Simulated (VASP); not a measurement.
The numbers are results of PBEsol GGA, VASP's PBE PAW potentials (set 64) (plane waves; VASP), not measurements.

The input files of a VASP run:

POSCAR:
```
ScS
1.0
  0.0000000000   2.5763307172   2.5763307172
  2.5763307172   0.0000000000   2.5763307172
  2.5763307172   2.5763307172   0.0000000000
Sc S
1 1
Cart
  2.5763307172   2.5763307172   2.5763307172
  0.0000000000   0.0000000000   0.0000000000
```

File KPOINTS:
```
k-points along high-symmetry lines
15
Line-mode
Reciprocal
  0.000000   0.000000   0.000000 ! GAMMA
  0.500000   0.000000   0.500000 ! X

  0.500000   0.000000   0.500000 ! X
  0.625000   0.250000   0.625000 ! U

  0.375000   0.375000   0.750000 ! K
  0.000000   0.000000   0.000000 ! GAMMA

  0.000000   0.000000   0.000000 ! GAMMA
  0.500000   0.500000   0.500000 ! L

  0.500000   0.500000   0.500000 ! L
  0.500000   0.250000   0.750000 ! W

  0.500000   0.250000   0.750000 ! W
  0.500000   0.000000   0.500000 ! X
```

INCAR:
```
! general
SYSTEM  = ScS
PREC    = Accurate
ENCUT   = 400
LREAL   = .FALSE.
LASPH   = .TRUE.
ICHARG  = 11

! electronic loop
EDIFF   = 1E-7
NELM    = 100
ALGO    = Normal
LMAXMIX = 4

! smearing
ISMEAR  = 0
SIGMA   = 0.05

! functional
GGA     = PS

! output
LWAVE   = .FALSE.
LCHARG  = .FALSE.
LORBIT  = 11
```

POTCAR, in this order: Sc_sv S (PBE.64 set). Program: vasp_std. Read from the step before: CHGCAR.

Output

### OSZICAR
```
       N       E                     dE             d eps       ncg     rms          rms(c)
DAV:   1     0.138689913058E+03    0.13869E+03   -0.77135E+03  2328   0.116E+03
DAV:   2    -0.442331927332E+01   -0.14311E+03   -0.13911E+03  2268   0.412E+02
DAV:   3    -0.134290507303E+02   -0.90057E+01   -0.84651E+01  3532   0.937E+01
DAV:   4    -0.136728687902E+02   -0.24382E+00   -0.24125E+00  3088   0.109E+01
DAV:   5    -0.136827794774E+02   -0.99107E-02   -0.94594E-02  2924   0.182E+00
DAV:   6    -0.136836397452E+02   -0.86027E-03   -0.68602E-03  3240   0.349E-01
DAV:   7    -0.136837719093E+02   -0.13216E-03   -0.12340E-03  2972   0.529E-02
DAV:   8    -0.136837930350E+02   -0.21126E-04   -0.20968E-04  2656   0.107E-02
DAV:   9    -0.136837955725E+02   -0.25375E-05   -0.25351E-05  2028   0.348E-03
DAV:  10    -0.136837959139E+02   -0.34136E-06   -0.34147E-06  1924   0.121E-03
DAV:  11    -0.136837959292E+02   -0.15359E-07   -0.15111E-07  1816   0.724E-04
   1 F= -.13683796E+02 E0= -.13681701E+02  d E =-.418929E-02
```

### OUTCAR
```
 val. band max:        7.3571100465   @ k =   0.0357   0.0000   0.0357

 cond. band min:       7.3905358831   @ k =   0.0000   0.0000   0.0000



 k-point     1 :       0.0000    0.0000    0.0000
  band No.  band energies     occupation
      1     -42.2899      2.00000
      2     -20.9966      2.00000
      3     -20.9966      2.00000
      4     -20.9966      2.00000
      5      -7.8749      2.00000
      6       4.8008      2.00000
      7       4.8008      2.00000
      8       4.8008      2.00000
      9       7.3905      0.93392
     10       7.3905      0.93391
     11       7.3905      0.93391
     12       7.9177      0.00000

 k-point     2 :       0.0357    0.0000    0.0357
  band No.  band energies     occupation
      1     -42.2896      2.00000
      2     -20.9992      2.00000
      3     -20.9974      2.00000
      4     -20.9974      2.00000
      5      -7.8547      2.00000
      6       4.6183      2.00000
      7       4.7542      2.00000
      8       4.7542      2.00000
      9       7.3571      1.61160
     10       7.4700      0.01976
     11       7.4700      0.01976
     12       7.9291      0.00000

 k-point     3 :       0.0714    0.0000    0.0714
  band No.  band energies     occupation
      1     -42.2888      2.00000
      2     -21.0069      2.00000
      3     -20.9999      2.00000
      4     -20.9999      2.00000
      5      -7.7955      2.00000
      6       4.1754      2.00000
      7       4.6315      2.00000
      8       4.6315      2.00000
      9       7.2606      1.99967
     10       7.6890      0.00000
     11       7.6890      0.00000
     12       7.9579      0.00000

 k-point     4 :       0.1071    0.0000    0.1071
  band No.  band energies     occupation
      1     -42.2872      2.00000
      2     -21.0190      2.00000
      3     -21.0038      2.00000
      4     -21.0038      2.00000
      5      -7.7015      2.00000
      6       3.6313      2.00000
      7       4.4677      2.00000
...
```

The density is held fixed in this step, so its total energy and stress have no physical meaning.

The structure comes from a computed database's ScS entry (Fm-3m); how it stands against other phases isn't given here. It was relaxed first. The electron count is odd and the run is not spin-polarised, which forces a metal.
